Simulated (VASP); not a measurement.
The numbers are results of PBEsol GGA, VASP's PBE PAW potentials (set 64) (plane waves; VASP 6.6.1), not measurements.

Input for VASP

KPOINTS:
```
Automatic mesh
0
Gamma
9 9 8
```

INCAR:
```
ALGO = Normal
EDIFF = 1E-6
EDIFFG = -0.01
ENCUT = 520
GGA = PS
IBRION = 2
ISIF = 3
ISMEAR = 0
LASPH = .TRUE.
LCHARG = .FALSE.
LMAXMIX = 6
LREAL = .FALSE.
LWAVE = .FALSE.
NELM = 100
NSW = 60
PREC = Accurate
SIGMA = 0.05
SYSTEM = TaN
```

**POSCAR**
```
TaN
1
    2.9380000000     0.0000000000     0.0000000000
   -1.4690000000     2.5443830000     0.0000000000
    0.0000000000     0.0000000000     2.8830000000
N Ta
1 1
Direct
  0.0000000000   0.0000000000   0.0000000000
  0.3333330000   0.6666670000   0.5000000000
```

POTCAR, in this order: N Ta_pv (PBE.64 set). Program: vasp_std.

Output of the run:

**OSZICAR**
```
       N       E                     dE             d eps       ncg     rms          rms(c)
DAV:   1     0.889652218561E+02    0.88965E+02   -0.92800E+03  1440   0.142E+03
DAV:   2    -0.223481373957E+02   -0.11131E+03   -0.10520E+03  1616   0.339E+02
DAV:   3    -0.260910116285E+02   -0.37429E+01   -0.36877E+01  1816   0.570E+01
DAV:   4    -0.261403017349E+02   -0.49290E-01   -0.49029E-01  1576   0.624E+00
DAV:   5    -0.261410880353E+02   -0.78630E-03   -0.78622E-03  1724   0.569E-01    0.238E+01
DAV:   6    -0.239373984885E+02    0.22037E+01   -0.77225E+00  1728   0.280E+01    0.104E+01
DAV:   7    -0.238378933038E+02    0.99505E-01   -0.46264E-01  1660   0.631E+00    0.685E+00
DAV:   8    -0.238079734657E+02    0.29920E-01   -0.14698E-01  1600   0.371E+00    0.100E+00
DAV:   9    -0.238034854390E+02    0.44880E-02   -0.16889E-02  1612   0.109E+00    0.262E-01
DAV:  10    -0.238033457498E+02    0.13969E-03   -0.10285E-03  1712   0.399E-01    0.505E-02
DAV:  11    -0.238033149777E+02    0.30772E-04   -0.95812E-05  1692   0.106E-01    0.138E-02
DAV:  12    -0.238033152331E+02   -0.25539E-06   -0.46168E-06  1508   0.242E-02
   1 F= -.23803315E+02 E0= -.23803240E+02  d E =-.238033E+02
       N       E                     dE             d eps       ncg     rms          rms(c)
DAV:   1    -0.238905972538E+02   -0.87282E-01   -0.36861E+00  1476   0.255E+01    0.386E+00
DAV:   2    -0.238091447358E+02    0.81453E-01   -0.10887E-01  1464   0.386E+00    0.157E+00
DAV:   3    -0.237861215619E+02    0.23023E-01   -0.65246E-02  1544   0.305E+00    0.311E-01
DAV:   4    -0.237862364944E+02   -0.11493E-03   -0.77033E-04  1696   0.325E-01    0.182E-01
DAV:   5    -0.237863110433E+02   -0.74549E-04   -0.26860E-04  1716   0.171E-01    0.310E-02
DAV:   6    -0.237863168151E+02   -0.57719E-05   -0.93844E-06  1736   0.331E-02    0.110E-02
DAV:   7    -0.237863164842E+02    0.33087E-06   -0.61550E-07   832   0.778E-03
   2 F= -.23786316E+02 E0= -.23786244E+02  d E =0.169987E-01
       N       E                     dE             d eps       ncg     rms          rms(c)
DAV:   1    -0.238597050467E+02   -0.73388E-01   -0.19230E+00  1476   0.188E+01    0.273E+00
DAV:   2    -0.238180008793E+02    0.41704E-01   -0.55819E-02  1464   0.270E+00    0.112E+00
DAV:   3    -0.238064197466E+02    0.11581E-01   -0.33866E-02  1548   0.213E+00    0.203E-01
DAV:   4    -0.238064719431E+02   -0.52196E-04   -0.38053E-04  1696   0.226E-01    0.120E-01
DAV:   5    -0.238064962954E+02   -0.24352E-04   -0.12431E-04  1720   0.112E-01    0.226E-02
DAV:   6    -0.238064972160E+02   -0.92052E-06   -0.51307E-06  1716   0.242E-02
   3 F= -.23806497E+02 E0= -.23806423E+02  d E =-.318198E-02
       N       E                     dE             d eps       ncg     rms          rms(c)
DAV:   1    -0.238065005461E+02   -0.42507E-05   -0.12698E-04  1476   0.149E-01    0.222E-02
DAV:   2    -0.238064976916E+02    0.28545E-05   -0.39766E-06  1456   0.223E-02    0.923E-03
DAV:   3    -0.238064970056E+02    0.68602E-06   -0.21783E-06  1424   0.174E-02
   4 F= -.23806497E+02 E0= -.23806423E+02  d E =-.318177E-02
       N       E                     dE             d eps       ncg     rms          rms(c)
DAV:   1    -0.238066298362E+02   -0.13214E-03   -0.85514E-03  1444   0.923E-01    0.646E-02
DAV:   2    -0.238065200268E+02    0.10981E-03   -0.14831E-04  1652   0.125E-01    0.356E-02
DAV:   3    -0.238064810431E+02    0.38984E-04   -0.63564E-05  1744   0.687E-02    0.124E-02
DAV:   4    -0.238064810467E+02   -0.35702E-08   -0.28013E-06  1504   0.158E-02
   5 F= -.23806481E+02 E0= -.23806408E+02  d E =0.159589E-04
       N       E                     dE             d eps       ncg     rms          rms(c)
DAV:   1    -0.238065803156E+02   -0.99272E-04   -0.36100E-03  1444   0.600E-01    0.426E-02
DAV:   2    -0.238065349196E+02    0.45396E-04   -0.62396E-05  1648   0.812E-02    0.237E-02
DAV:   3    -0.238065183204E+02    0.16599E-04   -0.26796E-05  1744   0.447E-02    0.710E-03
DAV:   4    -0.238065182107E+02    0.10972E-06   -0.11107E-06  1124   0.102E-02
   6 F= -.23806518E+02 E0= -.23806444E+02  d E =-.212051E-04
       N       E                     dE             d eps       ncg     rms          rms(c)
DAV:   1    -0.238065267552E+02   -0.84347E-05   -0.32336E-04  1444   0.180E-01    0.131E-02
DAV:   2    -0.238065226215E+02    0.41336E-05   -0.55866E-06  1648   0.243E-02    0.743E-03
DAV:   3    -0.238065212215E+02    0.14000E-05   -0.23678E-06  1596   0.133E-02    0.186E-03
DAV:   4    -0.238065212363E+02   -0.14801E-07   -0.91022E-08   720   0.304E-03
   7 F= -.23806521E+02 E0= -.23806448E+02  d E =-.242308E-04
```

### OUTCAR
```
------------------------ aborting loop because EDIFF is reached ----------------------------------------
  FORCE on cell =-STRESS in cart. coord.  units (eV):
  Direction    XX          YY          ZZ          XY          YZ          ZX
  --------------------------------------------------------------------------------------
  Total        0.0061514      0.0061514      0.0068169      0.0000000      0.0000000      0.0000000
  in kB        0.4626798      0.4626799      0.5127349      0.0000000      0.0000000      0.0000000
  external PRESSURE =       0.4793649 kB  Pullay stress =       0.0000000 kB
  volume of cell :       21.30
      direct lattice vectors                 reciprocal lattice vectors
     2.925433450  0.000000000  0.000000000     0.341829687  0.197355434 -0.000000000
    -1.462716725  2.533500044 -0.000000000     0.000000000  0.394710868 -0.000000000
     0.000000000  0.000000000  2.874042901     0.000000000  0.000000000  0.347941918
 POSITION                                       TOTAL-FORCE (eV/Angst)
 -----------------------------------------------------------------------------------
      0.00000      0.00000     -0.00000         0.000000     -0.000000      0.000000
     -0.00000      1.68900      1.43702        -0.000000      0.000000     -0.000000
 -----------------------------------------------------------------------------------
    total drift:                                0.000287     -0.000161      0.000000
  FREE ENERGIE OF THE ION-ELECTRON SYSTEM (eV)
  ---------------------------------------------------
  free  energy   TOTEN  =       -23.8065212363 eV

  energy  without entropy=      -23.8063740523  energy(sigma->0) =      -23.80644764

 reached required accuracy - stopping structural energy minimisation
```
(Selected blocks of OUTCAR.)

**CONTCAR**
```
TaN
   1.00000000000000
     2.9254334496616656    0.0000000000000000    0.0000000000000000
    -1.4627167248308328    2.5335000435046675   -0.0000000000000000
     0.0000000000000000    0.0000000000000000    2.8740429014798061
  N               Ta
     1     1
Direct
     0.0000000000000000    0.0000000000000000    0.0000000000000000
     0.3333330000000032    0.6666669999999968    0.5000000000000000
```

OUTCAR:
```
 val. band max:        8.2574838726   @ k =   0.0000   0.0000   0.3750

 cond. band min:       8.3606165333   @ k =   0.3333   0.3333   0.0000


 Fermi energy:         8.2806726094

 k-point     1 :       0.0000    0.0000    0.0000
  band No.  band energies     occupation
      1     -26.5323      2.00000
      2     -26.2567      2.00000
      3     -26.2567      2.00000
      4      -9.6103      2.00000
      5       3.6088      2.00000
      6       3.6088      2.00000
      7       3.9313      2.00000
      8       5.2846      2.00000
      9      10.5269      0.00000
     10      11.8598      0.00000
     11      11.8598      0.00000
     12      12.2597      0.00000

 k-point     2 :       0.1111    0.0000    0.0000
  band No.  band energies     occupation
      1     -26.5147      2.00000
      2     -26.3945      2.00000
      3     -26.2860      2.00000
      4      -9.3500      2.00000
      5       2.8945      2.00000
      6       3.8036      2.00000
      7       4.2798      2.00000
      8       4.9223      2.00000
      9      11.2451      0.00000
     10      11.5109      0.00000
     11      11.9048      0.00000
     12      12.1275      0.00000

 k-point     3 :       0.2222    0.0000    0.0000
  band No.  band energies     occupation
      1     -26.7296      2.00000
      2     -26.4700      2.00000
      3     -26.3595      2.00000
      4      -8.6790      2.00000
      5       1.6170      2.00000
      6       4.1474      2.00000
      7       4.2722      2.00000
      8       4.9329      2.00000
      9      10.4752      0.00000
     10      11.8101      0.00000
     11      12.1623      0.00000
     12      13.2018      0.00000

 k-point     4 :       0.3333    0.0000    0.0000
  band No.  band energies     occupation
      1     -27.0893      2.00000
      2     -26.4417      2.00000
      3     -26.4186      2.00000
      4      -7.8773      2.00000
      5       0.5266      2.00000
      6       3.4204      2.00000
...
```

TaN is a metal in this run. The "val. band max" and "cond. band min" lines don't show a gap: they give the levels just below and above the Fermi energy on this k-mesh, and the upper one, at (1/3, 1/3, 0), belongs to the eighth band, which is filled at most other k-points.

Unless said otherwise, spin-orbit coupling is left out, though it shifts the bands of the heavy elements here.

The structure comes from a measured TaN entry (P-6m2) of the Crystallography Open Database, whose conditions weren't checked. This run relaxes it. Symmetry was kept, so distortions that lower it aren't found.
